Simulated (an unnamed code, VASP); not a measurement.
# Cross-check of Nb2NF2 between VASP and the unnamed code

Wanted: the spread between two codes on one cell, functional and k mesh. The cell is taken from a series of runs on this material, whose earlier steps may have relaxed, scaled, displaced or heated it; both programs get it as it stands.

Method: plane waves, with VASP 6.6.1 beside it; PBE, in the unnamed code.

## 1. The structure

The cell holds 5 atoms: 1 N, 2 Nb and 2 F. Its edges and angles: a = 3.274 Å, b = 3.274 Å, c = 33.200 Å, α = 90.0°, β = 90.0°, γ = 120.0°. Vacuum lies along c.

Coordinates:

```cif
data_structure
_symmetry_space_group_name_H-M 'P 1'
_symmetry_Int_Tables_number 1
_cell_length_a 3.2736
_cell_length_b 3.2736
_cell_length_c 33.2000
_cell_angle_alpha 90.000
_cell_angle_beta 90.000
_cell_angle_gamma 120.000
_cell_volume 308.11
loop_
_atom_site_label
_atom_site_type_symbol
_atom_site_fract_x
_atom_site_fract_y
_atom_site_fract_z
_atom_site_occupancy
N1 N 0.00000 0.00000 0.30120 1
Nb2 Nb 0.33333 0.66667 0.33183 1
Nb3 Nb 0.66667 0.33333 0.27058 1
F4 F 0.66667 0.33333 0.37150 1
F5 F 0.33333 0.66667 0.23090 1
```

## 2. VASP: zone-centre phonons, PBE

Second derivatives magnify differences that forces hide, and they need a tight electronic threshold.

Lines of VASP's logs that name or quote its potential files are left out.

Contents of INCAR:

```
SYSTEM = Nb2NF2
PREC = Accurate
ENCUT = 600
EDIFF = 1E-08
NELM = 120
ISMEAR = 1
SIGMA = 0.15
LREAL = .FALSE.
ALGO = Normal
GGA = PE
NBANDS = 28
LASPH = .TRUE.
LORBIT = 11
LWAVE = .FALSE.
LCHARG = .FALSE.
ISIF = 2
IBRION = 8
GGA_COMPAT = .FALSE.
NELMDL = -8
KPAR = 2
```

Contents of POSCAR:

```
Nb2NF2
1.0
    3.2735700569      0.0000000000      0.0000000000
   -1.6367850284      2.8349948303      0.0000000000
    0.0000000000      0.0000000000     33.2000000000
N Nb F
1 2 2
Direct
    0.0000000000      0.0000000000      0.3012048193
    0.3333333333      0.6666666667      0.3318289633
    0.6666666667      0.3333333333      0.2705806753
    0.6666666667      0.3333333333      0.3715046654
    0.3333333333      0.6666666667      0.2309049732
```

Contents of KPOINTS:

```
Automatic mesh
0
Gamma
12 12 1
0 0 0
```

The projector-augmented-wave data sets are N, Nb_sv and F (PBE family, release 64).

Command:

```bash
$ mpirun -np 2 vasp_std
```

Numbers of over 12 decimals in the logs are rounded to 6 here.

The log of the run:

```text
[banner, memory and clock lines left out]
running    2 mpi-ranks, on    1 nodes
 distrk:  each k-point on    1 cores,    2 groups
 distr:  one band on    1 cores,    1 groups

 POSCAR found type information on POSCAR N NbF
 POSCAR found :  3 types and       5 ions
 LDA part: xc-table for (Slater+PW92), standard interpolation
 POSCAR, INCAR and KPOINTS ok, starting setup
 FFT: planning ... GRIDC
 FFT: planning ... GRID_SOFT
 FFT: planning ... GRID
 WAVECAR not read
 entering main loop
       N       E                     dE             d eps       ncg     rms          rms(c)
DAV:   1     0.507786121083E+03    0.50779E+03   -0.23499E+04  1328   0.144E+03
DAV:   2     0.217072093547E+02   -0.48608E+03   -0.47275E+03  1456   0.463E+02
DAV:   3    -0.432545062909E+02   -0.64962E+02   -0.64121E+02  1664   0.154E+02
DAV:   4    -0.470351131705E+02   -0.37806E+01   -0.37081E+01  1792   0.394E+01
DAV:   5    -0.471709963255E+02   -0.13588E+00   -0.13469E+00  1800   0.515E+00
DAV:   6    -0.471761478608E+02   -0.51515E-02   -0.51051E-02  1760   0.108E+00
DAV:   7    -0.471763901331E+02   -0.24227E-03   -0.24011E-03  1584   0.159E-01
DAV:   8    -0.471764150071E+02   -0.24874E-04   -0.24741E-04  1984   0.388E-02    0.163E+01
DAV:   9    -0.414045097821E+02    0.57719E+01   -0.36169E+01  1640   0.387E+01    0.586E+00
DAV:  10    -0.413190220019E+02    0.85488E-01   -0.25160E+00  1764   0.114E+01    0.341E+00
DAV:  11    -0.412867629446E+02    0.32259E-01   -0.48664E-01  1396   0.393E+00    0.100E+00
DAV:  12    -0.412704854349E+02    0.16278E-01   -0.13228E-01  1672   0.239E+00    0.393E-01
DAV:  13    -0.412704048540E+02    0.80581E-04   -0.15415E-02  1504   0.916E-01    0.278E-01
DAV:  14    -0.412684858335E+02    0.19190E-02   -0.71491E-03  1504   0.536E-01    0.671E-02
[...]
DAV:  24    -0.412691453731E+02   -0.50946E-05   -0.19337E-07  1440   0.237E-03    0.378E-04
DAV:  25    -0.412691470230E+02   -0.16499E-05   -0.15902E-08  1120   0.705E-04    0.231E-04
DAV:  26    -0.412691480796E+02   -0.10566E-05   -0.19014E-08  1136   0.693E-04    0.756E-05
DAV:  27    -0.412691483990E+02   -0.31946E-06   -0.13932E-09   976   0.430E-04    0.620E-05
DAV:  28    -0.412691485511E+02   -0.15213E-06    0.23327E-09   960   0.305E-04    0.338E-05
DAV:  29    -0.412691485768E+02   -0.25682E-07    0.48932E-09   820   0.193E-04    0.156E-05
DAV:  30    -0.412691485974E+02   -0.20608E-07    0.49922E-09   796   0.131E-04    0.482E-06
DAV:  31    -0.412691486069E+02   -0.94642E-08    0.53260E-09   748   0.112E-04
   1 F= -.41269149E+02 E0= -.41270552E+02  d E =0.420938E-02
 Linear response reoptimize wavefunctions to high precision
DAV:   1    -0.412691486070E+02   -0.13461E-09    0.53554E-09   808   0.763E-05
DAV:   2    -0.412691486071E+02   -0.29104E-10    0.54303E-09   724   0.535E-05
DAV:   3    -0.412691486071E+02   -0.36380E-10    0.54391E-09   724   0.392E-05
 Linear response DOF=           6
 Linear response progress:
  Degree of freedom:   1/  6
       N       E                     dE             d eps       ncg     rms          rms(c)
RMM:   1    -0.247364577240E+00   -0.24736E+00    0.11771E-02  5799   0.216E+00
RMM:   2    -0.230225763368E+00    0.17139E-01   -0.22456E-02  4236   0.762E-01    0.167E-01
RMM:   3    -0.232053721296E+00   -0.18280E-02   -0.85251E-03  5373   0.304E-01    0.925E-02
RMM:   4    -0.233591587512E+00   -0.15379E-02   -0.19040E-03  5277   0.156E-01    0.323E-02
RMM:   5    -0.233819403337E+00   -0.22782E-03   -0.66674E-04  5917   0.685E-02    0.132E-02
RMM:   6    -0.233920905428E+00   -0.10150E-03   -0.96129E-05  6229   0.263E-02    0.535E-03
RMM:   7    -0.233918754994E+00    0.21504E-05   -0.21579E-05  6169   0.116E-02    0.179E-03
RMM:   8    -0.233927234780E+00   -0.84798E-05   -0.57149E-06  6461   0.585E-03    0.103E-03
RMM:   9    -0.233930885195E+00   -0.36504E-05   -0.21979E-06  6398   0.289E-03    0.248E-04
RMM:  10    -0.233931668343E+00   -0.78315E-06   -0.74116E-07  6546   0.147E-03    0.223E-04
RMM:  11    -0.233930974848E+00    0.69349E-06   -0.41380E-07  6329   0.848E-04    0.146E-04
RMM:  12    -0.233930897099E+00    0.77749E-07   -0.22778E-07  6717   0.544E-04    0.183E-04
[...]
RMM:   8    -0.469480245456E+00    0.76969E-04   -0.15805E-04 10317   0.388E-02    0.362E-03
RMM:   9    -0.469479239270E+00    0.10062E-05   -0.96666E-05 11668   0.244E-02    0.323E-03
RMM:  10    -0.469502288233E+00   -0.23049E-04   -0.57454E-05 11195   0.164E-02    0.154E-03
RMM:  11    -0.469522773920E+00   -0.20486E-04   -0.28341E-05 11260   0.113E-02    0.693E-04
RMM:  12    -0.469538635177E+00   -0.15861E-04   -0.16782E-05 11250   0.803E-03    0.254E-04
RMM:  13    -0.469537917096E+00    0.71808E-06   -0.86339E-06 11537   0.569E-03    0.318E-04
RMM:  14    -0.469540998735E+00   -0.30816E-05   -0.55788E-06 11098   0.438E-03    0.291E-04
RMM:  15    -0.469534696423E+00    0.63023E-05   -0.32211E-06  9329   0.379E-03    0.919E-04
RMM:  16    -0.469540529409E+00   -0.58330E-05   -0.23658E-06  9064   0.314E-03    0.555E-04
RMM:  17    -0.469542832154E+00   -0.23027E-05   -0.14083E-06 10736   0.241E-03    0.460E-04
RMM:  18    -0.469544034406E+00   -0.12023E-05   -0.99828E-07 11348   0.193E-03    0.413E-04
RMM:  19    -0.469543304291E+00    0.73011E-06   -0.63201E-07 10925   0.162E-03    0.536E-04
[...]
force on displaced ion       2 direction 1 : -11.598  -0.006  -0.004
 Linear response progress:
  Degree of freedom:   4/  6
       N       E                     dE             d eps       ncg     rms          rms(c)
RMM:   1    -0.716631870837E+00   -0.71663E+00    0.51600E+00  1178   0.231E+01
RMM:   2    -0.643513549703E+00    0.73118E-01   -0.48228E-01  1561   0.429E+00    0.260E-01
RMM:   3    -0.645837620110E+00   -0.23241E-02   -0.39499E-02  2024   0.117E+00    0.166E-01
RMM:   4    -0.648071193834E+00   -0.22336E-02   -0.12651E-02  2666   0.482E-01    0.243E-01
RMM:   5    -0.647502738533E+00    0.56846E-03   -0.22962E-03  2428   0.244E-01    0.740E-02
RMM:   6    -0.647958659031E+00   -0.45592E-03   -0.10731E-03  2621   0.135E-01    0.363E-02
RMM:   7    -0.648033491620E+00   -0.74833E-04   -0.76818E-05  2840   0.708E-02    0.138E-02
RMM:   8    -0.648013284087E+00    0.20208E-04   -0.13334E-04  2864   0.347E-02    0.665E-03
RMM:   9    -0.647972664326E+00    0.40620E-04    0.28352E-05  2883   0.217E-02    0.340E-03
RMM:  10    -0.648000599486E+00   -0.27935E-04   -0.15777E-04  2715   0.156E-02    0.184E-03
RMM:  11    -0.647991314245E+00    0.92852E-05   -0.54327E-05  2843   0.106E-02    0.128E-03
RMM:  12    -0.647985319847E+00    0.59944E-05   -0.67841E-05  2746   0.823E-03    0.465E-04
RMM:  13    -0.647976134890E+00    0.91850E-05   -0.10939E-05  2878   0.552E-03    0.386E-04
RMM:  14    -0.647974913504E+00    0.12214E-05   -0.69812E-06  2543   0.447E-03    0.194E-04
RMM:  15    -0.647972726298E+00    0.21872E-05   -0.56846E-06  2711   0.313E-03    0.334E-04
RMM:  16    -0.647972935235E+00   -0.20894E-06   -0.34628E-06  2701   0.247E-03    0.342E-04
RMM:  17    -0.647973070526E+00   -0.13529E-06   -0.12810E-06  2927   0.191E-03    0.539E-04
RMM:  18    -0.647971773373E+00    0.12972E-05   -0.12283E-06  2442   0.170E-03    0.591E-04
RMM:  19    -0.647972336848E+00   -0.56348E-06   -0.19996E-06  2386   0.145E-03    0.700E-04
RMM:  20    -0.647971463581E+00    0.87327E-06   -0.15280E-07  2464   0.125E-03    0.758E-04
RMM:  21    -0.647971753557E+00   -0.28998E-06   -0.13510E-06  2569   0.106E-03    0.827E-04
RMM:  22    -0.647971731948E+00    0.21609E-07   -0.77870E-07  2503   0.952E-04    0.871E-04
RMM:  23    -0.647971938328E+00   -0.20638E-06   -0.10394E-06  2513   0.874E-04    0.915E-04
RMM:  24    -0.647971978609E+00   -0.40280E-07   -0.81619E-07  2559   0.799E-04    0.947E-04
 first order change of Fermi-energy   0.51338E+01
 force on displaced ion       2 direction 3 :   0.000  -0.000 -26.337
 Linear response progress:
  Degree of freedom:   5/  6
       N       E                     dE             d eps       ncg     rms          rms(c)
RMM:   1    -0.530623666280E+00   -0.53062E+00    0.59346E-01  9251   0.351E+00
RMM:   2    -0.524635114557E+00    0.59886E-02   -0.13623E-02  6791   0.777E-01    0.961E-02
RMM:   3    -0.526353362601E+00   -0.17182E-02   -0.39058E-03  8723   0.273E-01    0.571E-02
RMM:   4    -0.527591957922E+00   -0.12386E-02   -0.50394E-04  9050   0.953E-02    0.209E-02
RMM:   5    -0.528078400351E+00   -0.48644E-03   -0.18495E-04  9864   0.468E-02    0.636E-03
RMM:   6    -0.528077004815E+00    0.13955E-05   -0.37681E-05 10818   0.189E-02    0.577E-03
RMM:   7    -0.528072731555E+00    0.42733E-05   -0.62118E-06 10088   0.875E-03    0.185E-03
RMM:   8    -0.528057507481E+00    0.15224E-04   -0.18091E-06 11169   0.418E-03    0.492E-04
RMM:   9    -0.528059772728E+00   -0.22652E-05   -0.55587E-07 11554   0.206E-03    0.208E-04
RMM:  10    -0.528060515031E+00   -0.74230E-06   -0.22401E-07 11505   0.106E-03    0.972E-05
RMM:  11    -0.528060664112E+00   -0.14908E-06   -0.10909E-07 11064   0.659E-04    0.575E-05
RMM:  12    -0.528060581584E+00    0.82528E-07   -0.84136E-08 11258   0.475E-04    0.331E-05
RMM:  13    -0.528060657376E+00   -0.75792E-07   -0.65740E-08 11516   0.383E-04    0.935E-06
RMM:  14    -0.528060674122E+00   -0.16746E-07   -0.63121E-08 11438   0.329E-04    0.749E-06
RMM:  15    -0.528060679614E+00   -0.54917E-08   -0.50084E-08 11331   0.305E-04    0.611E-06
 first order change of Fermi-energy   0.47503E-05
 force on displaced ion       4 direction 1 :  -2.908   0.001   0.001
 Linear response progress:
  Degree of freedom:   6/  6
       N       E                     dE             d eps       ncg     rms          rms(c)
RMM:   1    -0.576973351767E+00   -0.57697E+00    0.56071E-01  2264   0.352E+00
RMM:   2    -0.567255185084E+00    0.97182E-02   -0.17009E-02  1752   0.799E-01    0.124E-01
RMM:   3    -0.568740385791E+00   -0.14852E-02   -0.37724E-03  2060   0.300E-01    0.124E-01
RMM:   4    -0.568910578977E+00   -0.17019E-03   -0.77703E-04  1935   0.149E-01    0.874E-02
RMM:   5    -0.569313454840E+00   -0.40288E-03   -0.34440E-04  1980   0.844E-02    0.246E-02
RMM:   6    -0.569518081112E+00   -0.20463E-03   -0.14466E-04  2302   0.531E-02    0.992E-03
RMM:   7    -0.569375277884E+00    0.14280E-03   -0.36708E-05  2499   0.227E-02    0.482E-03
RMM:   8    -0.569334341717E+00    0.40936E-04   -0.14453E-05  2566   0.112E-02    0.314E-03
RMM:   9    -0.569282610615E+00    0.51731E-04   -0.20971E-06  2634   0.692E-03    0.161E-03
RMM:  10    -0.569249208950E+00    0.33402E-04   -0.26630E-06  2658   0.481E-03    0.839E-04
RMM:  11    -0.569223513041E+00    0.25696E-04   -0.32989E-06  2658   0.385E-03    0.524E-04
RMM:  12    -0.569210548936E+00    0.12964E-04   -0.25418E-06  2592   0.256E-03    0.287E-04
RMM:  13    -0.569203402985E+00    0.71460E-05   -0.20664E-06  2783   0.156E-03    0.214E-04
RMM:  14    -0.569200164768E+00    0.32382E-05   -0.25893E-06  2497   0.117E-03    0.116E-04
[...]
RMM:  29    -0.569198295620E+00   -0.12421E-09   -0.23117E-06  2507   0.300E-04    0.687E-07
RMM:  30    -0.569198296909E+00   -0.12883E-08   -0.23044E-06  2527   0.300E-04    0.476E-07
RMM:  31    -0.569198297195E+00   -0.28627E-09   -0.23182E-06  2473   0.300E-04    0.341E-07
RMM:  32    -0.569198297409E+00   -0.21406E-09   -0.23053E-06  2149   0.299E-04    0.472E-07
RMM:  33    -0.569198297397E+00    0.11956E-10   -0.23204E-06  2102   0.299E-04    0.382E-07
RMM:  34    -0.569198297653E+00   -0.25631E-09   -0.23062E-06  2089   0.299E-04    0.457E-07
RMM:  35    -0.569198297460E+00    0.19313E-09   -0.23214E-06  2103   0.299E-04    0.386E-07
RMM:  36    -0.569198297689E+00   -0.22899E-09   -0.23059E-06  2100   0.299E-04    0.443E-07
 first order change of Fermi-energy  -0.28809E+01
 force on displaced ion       4 direction 3 :   0.000   0.000  -8.843
 Linear response finished
```

[end of part 1 of 2]

[Lines on the potential files, build, host, timing and source positions are cut from VASP's logs without a mark.]

[Logs are printed without paths, hosts, clocks, repeated set-up lines and the standing remarks that a program may print on its own settings, such as how far it seeks lower states.]

[Hosts, paths, dates, database ids (printed as entryN), source tags and the programs' standing remarks are cut or masked in the printed files.]

[VASP runs that did not converge can be left out without a line of their own.]
